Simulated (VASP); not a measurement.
Crystal: MgSiSb2.

```
Mg Si Sb
1.0
     1.90655    1.10075    6.38868
    -1.90655    1.10075    6.38868
     0.00000   -2.20150    6.38868
Mg Si Sb
1 1 2
Cartesian
  0.0000 0.0000 9.5830
  0.0000 0.0000 0.0000
  0.0000 0.0000 14.2851
  0.0000 0.0000 4.8809
```

The cell was built by a generator and needn't be a form met in nature.

```yaml
Program: VASP 6.6.1
Task: relaxation of cell and atoms
Functional: PBEsol
Potentials_or_basis: VASP PAW PBE potentials, release 64 (Mg, Si, Sb)
Cutoff: 600 eV
k_mesh: 8 × 8 × 8
Occupations: gaussian, width 0.05 eV
Spin: no spin polarisation
```

At the start: pressure 13.7 GPa; volume 20.11 Å³/atom.

**Question.** Where does the relaxation end?

**Answer.** Over 15 steps the energy falls by 158.5 meV/atom and the volume is 23.61 Å³/atom (+17.4 %); space group R-3m (No. 166, to 0.05 Å).

The path:
```tsv
step	energy change (eV)	largest force (eV/Å)	pressure (GPa)	volume (Å³)
1	0.0000	0.2598	13.73	80.44
2	-0.4049	0.5235	-4.42	102.20
3	-0.5192	0.4574	-0.19	94.12
4	-0.5569	0.3618	-0.18	94.19
5	-0.6293	0.0365	0.04	94.28
6	-0.6331	0.0887	0.22	94.27
7	-0.6334	0.0680	0.19	94.27
8	-0.6335	0.0124	-0.30	94.89
9	-0.6339	0.0237	-0.08	94.61
10	-0.6340	0.0070	0.02	94.41
11	-0.6340	0.0084	0.03	94.43
12	-0.6340	0.0096	0.02	94.44
13	-0.6341	0.0017	-0.01	94.47
14	-0.6341	0.0004	-0.02	94.48
15	-0.6341	0.0010	0.00	94.43
```

Final structure:
```yaml
crystal:
  lattice:
    - [1.94323, 1.12192, 7.21912]
    - [-1.94323, 1.12192, 7.21912]
    - [0.00000, -2.24385, 7.21912]
  atoms:
    - { symbol: Mg, position: [0.50000, 0.50000, 0.50000] }
    - { symbol: Si, position: [0.00000, 0.00000, 0.00000] }
    - { symbol: Sb, position: [0.74025, 0.74025, 0.74025] }
    - { symbol: Sb, position: [0.25975, 0.25975, 0.25975] }
```

Caveat: the volume moved by over 15 % at a fixed basis, so the end points are rough; the PAW data sets were made with another functional, which shifts forces and pressure a little.

Time and hardware: the PBEsol cell relaxation behind this (4 atoms in its input) needed 13 min of wall time on one MPI rank of AMD EPYC 9R45 (Zen 5). Launch command: `mpirun -np 1 vasp_std > vasp.out`. The host was shared with other jobs, which can slow a run.
